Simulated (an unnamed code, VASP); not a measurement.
# Cross-check of GaAs (honeycomb GaAs, 1 layer) between VASP and the unnamed code, part 2 of 2

Wanted: the spread between two codes on one cell, functional and k mesh. Of the first pair: The structure shown is the start of the unnamed-code relaxation below; VASP solves that cell, so the two are compared at the walk's first step.

VASP 6.6.1 and the unnamed code.

So far: Starting point; the unnamed code: relaxation, PBE; VASP: single point, PBE, start cell, pair 1.

### Step 3. VASP: single point, PBE, start cell, pair 1 (continued)

Level of this step: PBE; plane waves and PAW (As, Ga_d) (VASP).

Numbers of over 12 decimals in the logs are rounded to 6 here.

OUTCAR, selected parts (step 3):

```text
ion  position               nearest neighbor table
   1  0.667  0.333  0.487-   2 2.41   2 2.41   2 2.41
   2  0.333  0.667  0.513-   1 2.41   1 2.41   1 2.41

  LATTYP: Found a hexagonal cell.
 ALAT       =     4.0500000000
 C/A-ratio  =     5.5753086420

 Subroutine GETGRP returns: Found  6 space group operations
 (whereof  6 operations were pure point group operations)

The static configuration has the point symmetry C_3v.

 Found     19 irreducible k-points:

   k-points           NKPTS =     19   k-points in BZ     NKDIM =     19   number of bands    NBANDS=     15

   dimension x,y,z NGX =    28 NGY =   28 NGZ =  150
   dimension x,y,z NGXF=    56 NGYF=   56 NGZF=  300

   ENCUT  =  400.0 eV  29.40 Ry    5.42 a.u.   6.60  6.60 36.82*2*pi/ulx,y,z

   NELECT =      18.0000    total number of electrons

 k-points in reciprocal lattice and weights: Automatic mesh
   0.00000000  0.00000000  0.00000000       0.007
   0.08333333 -0.00000000  0.00000000       0.042
   0.16666667 -0.00000000  0.00000000       0.042
   0.25000000 -0.00000000  0.00000000       0.042
   0.33333333  0.00000000  0.00000000       0.042
   0.41666667 -0.00000000  0.00000000       0.042
   0.50000000 -0.00000000  0.00000000       0.021
   0.08333333  0.08333333  0.00000000       0.042
   0.16666667  0.08333333  0.00000000       0.083
[...]
0.33333333  0.25000000  0.00000000       0.083
   0.33333333  0.33333333  0.00000000       0.014

 dipolmoment           0.000000      0.000000     -0.059549 electrons x Angstroem

 average (electrostatic) potential at core
       1 -57.6216       2 -73.9096

 E-fermi :  -3.4092

 k-point     1 :       0.0000    0.0000    0.0000
  band No.  band energies     occupation
    ...
      5     -18.2967      2.00000
      6     -15.0580      2.00000
      7      -6.4455      2.00000
      8      -4.1144      2.00000
      9      -4.1144      2.00000
     10      -2.8993      0.00007
     11      -0.5684      0.00000
     12       0.9429      0.00000
     13       1.0169      0.00000
     14       1.0169      0.00000
    ...

 k-point     2 :       0.0833   -0.0000    0.0000
  band No.  band energies     occupation
    ...
      5     -18.2949      2.00000
      6     -14.9938      2.00000
      7      -6.4882      2.00000
      8      -4.8490      2.00000
      9      -4.2469      2.00000
     10      -2.1749      0.00000
     11      -0.4917      0.00000
     12       0.8838      0.00000
     13       1.0283      0.00000
     14       1.2838      0.00000
    ...

 k-point     3 :       0.1667   -0.0000    0.0000
  band No.  band energies     occupation
    ...
      5     -18.2896      2.00000
      6     -14.8059      2.00000
      7      -6.9208      2.00000
      8      -5.4624      2.00000
      9      -4.5641      2.00000
     10      -1.5073      0.00000
     11      -0.3727      0.00000
     12       0.9600      0.00000
     13       1.2839      0.00000
     14       1.5796      0.00000
    ...

  Total       -0.0912402     -0.0912402     -0.0556512      0.0000000      0.0000000      0.0000000
  in kB       -0.4557559     -0.4557559     -0.2779846      0.0000000      0.0000000      0.0000000
  external PRESSURE =      -0.3964988 kB  Pullay stress =       0.0000000 kB

  energy-cutoff  :      400.00
  volume of cell :      320.75
      direct lattice vectors                 reciprocal lattice vectors
     4.050000000  0.000000000  0.000000000     0.246913580  0.142555617  0.000000000
    -2.025000000  3.507403000  0.000000000     0.000000000  0.285111235  0.000000000
     0.000000000  0.000000000 22.580000000     0.000000000  0.000000000  0.044286980

 POSITION                                       TOTAL-FORCE (eV/Angst)
 -----------------------------------------------------------------------------------
      2.02500      1.16913     11.00000        -0.000000      0.000000     -0.000731
      0.00000      2.33827     11.58000         0.000000     -0.000000      0.000731
 -----------------------------------------------------------------------------------
    total drift:                                0.000004     -0.000083     -0.001561

  FREE ENERGIE OF THE ION-ELECTRON SYSTEM (eV)
  ---------------------------------------------------
  free  energy   TOTEN  =        -7.4664457613 eV

  energy  without entropy=       -7.4664451288  energy(sigma->0) =       -7.46644545

 vacuum level on the upper side and lower side of the slab         0.829         1.589

 total charge
# of ion       s       p       d       tot
------------------------------------------
    1        1.235   1.526   0.024   2.786
    2        0.936   0.703   9.973  11.612
--------------------------------------------------
tot          2.172   2.229   9.998  14.398

[... 3 further parts left out ...]
```

### Step 4. Side by side

Known differences besides the potentials themselves: the data sets hold 28 valence electrons in the unnamed code (on its default PAW (the set named soft_2) files) and 18 in VASP; the cutoff is 420 eV in the unnamed code and 400 eV in VASP. Total energies have different zeros and are not compared.

The largest component of a force difference here is 13 meV/Å. Where the cell holds vacuum, a pressure given here is an average over it and none of the material.

### Step 5. The unnamed code: relaxation, PBE

This run makes the geometry at which the two programs are then compared.

The structure compared here is the end of the unnamed-code relaxation.

This is the run of step 2 again, met here at its other cell.

### Step 6. VASP: single point, PBE, cell relaxed in part, pair 2

The same cell, functional, mesh and smearing now go to VASP, with its own data sets.

Contents of INCAR:

```
SYSTEM = GaAs
PREC = Accurate
ENCUT = 500
EDIFF = 1E-06
NELM = 120
ISMEAR = -1
SIGMA = 0.05
LREAL = .FALSE.
ALGO = Normal
GGA = PE
NBANDS = 15
LORBIT = 11
LWAVE = .FALSE.
LCHARG = .FALSE.
ISIF = 2
LDIPOL = .TRUE.
IDIPOL = 3
DIPOL = 0.5 0.5 0.5
LVHAR = .TRUE.
LASPH = .TRUE.
GGA_COMPAT = .FALSE.
EFERMI = MIDGAP
NELMDL = -8
```

Contents of POSCAR:

```
GaAs
1.0
    4.0468100035      0.0000000000      0.0000000000
   -2.0234050018      3.5046402673      0.0000000000
    0.0000000000      0.0000000000     22.5800000000
As Ga
1 1
Direct
    0.6666666667      0.3333333333      0.4871688389
    0.3333333333      0.6666666667      0.5128311611
```

Contents of KPOINTS:

```
Automatic mesh
0
Gamma
12 12 1
0 0 0
```

PAW data sets: As and Ga_d (PBE family, release 64).

Run with:

```sh
$ mpirun -np 1 vasp_std
```

The program printed:

```text
[... set-up lines as in an earlier step ...]
 entering main loop
       N       E                     dE             d eps       ncg     rms          rms(c)
DAV:   1     0.752423089354E+02    0.75242E+02   -0.69050E+03   674   0.840E+02
DAV:   2     0.117304129521E-01   -0.75231E+02   -0.71808E+02   705   0.174E+02
DAV:   3    -0.745304924435E+01   -0.74648E+01   -0.74096E+01   683   0.553E+01
DAV:   4    -0.777934085373E+01   -0.32629E+00   -0.32577E+00   820   0.125E+01
[...]
DAV:  22    -0.746749906942E+01   -0.28485E-05   -0.80852E-08   572   0.207E-03    0.269E-04
DAV:  23    -0.746750242165E+01   -0.33522E-05   -0.19455E-07   516   0.141E-03    0.105E-04
DAV:  24    -0.746750265075E+01   -0.22910E-06   -0.97254E-09   593   0.591E-04
   1 F= -.74675027E+01 E0= -.74675024E+01  d E =-.556808E-06
```

Hardware: 1 MPI rank of Intel Xeon Platinum 8488C (Sapphire Rapids), shared host.

OUTCAR, selected parts (step 6):

```text
  Total        0.0153959      0.0153959      0.0018662     -0.0000000      0.0000000     -0.0000000
  in kB        0.0770257      0.0770257      0.0093366     -0.0000000      0.0000000     -0.0000000
  external PRESSURE =       0.0544627 kB  Pullay stress =       0.0000000 kB

 POSITION                                       TOTAL-FORCE (eV/Angst)
 -----------------------------------------------------------------------------------
      2.02341      1.16821     11.00027         0.000000      0.000000     -0.006326
     -0.00000      2.33643     11.57973        -0.000000     -0.000000      0.006326
 -----------------------------------------------------------------------------------
    total drift:                                0.000000     -0.000000     -0.001801

  FREE ENERGIE OF THE ION-ELECTRON SYSTEM (eV)
  ---------------------------------------------------
  free  energy   TOTEN  =        -7.4675026508 eV

  energy  without entropy=       -7.4675020939  energy(sigma->0) =       -7.46750237

[... 1 part as in an earlier step ...]

[... 2 further parts left out ...]
[key lines of the parts left out:]
E-fermi :  -3.4006
```

### Step 7. Differences

What differs besides the data sets and the points named for the pairs above, as far as they apply: the data sets hold 28 valence electrons in the unnamed code (on its default PAW (the set named soft_2) files) and 18 in VASP; the cutoff is 420 eV in the unnamed code and 500 eV in VASP; the unnamed code's pressure holds a Pulay correction, VASP's none. Total energies have different zeros and are not compared.

Compared:

```csv
quantity,unnamed code,VASP,difference
pressure (GPa),-0.01,0.01,-0.02
gap on the k mesh (eV),1.101,1.089,+0.012
```

The largest component of a force difference here is 13 meV/Å. A gap on the mesh is an upper bound, since the band edges may lie between its points. Where the cell holds vacuum, a pressure given here is an average over it and none of the material.

### Step 8. Results

```
r.m.s. force difference (single point, PBE, start cell, pair 1)                   : 7.6 meV/Å
difference in gap on the k mesh (single point, PBE, cell relaxed in part, pair 2) : 0.012 eV
r.m.s. force difference (single point, PBE, cell relaxed in part, pair 2)         : 7.5 meV/Å
```

What this shows: The r.m.s. force difference is 7.6 meV/Å (single point, PBE, start cell, pair 1), within the 12 meV/Å picked in this series as the mark of a large difference. The data sets hold unlike numbers of valence electrons (28 in the unnamed code and 18 in VASP), so part of the differences may come from the potentials. Such differences can come from data sets, numerical settings and the points named under the comparisons, not from the functional's error against experiment.

[Lines on the potential files, build, host, timing and source positions are cut from VASP's logs without a mark.]

[Logs are printed without paths, hosts, clocks, repeated set-up lines and the standing remarks that a program may print on its own settings, such as how far it seeks lower states.]

[Hosts, paths, dates, database ids (printed as entryN), source tags and the programs' standing remarks are cut or masked in the printed files.]

[VASP runs that did not converge can be left out without a line of their own.]
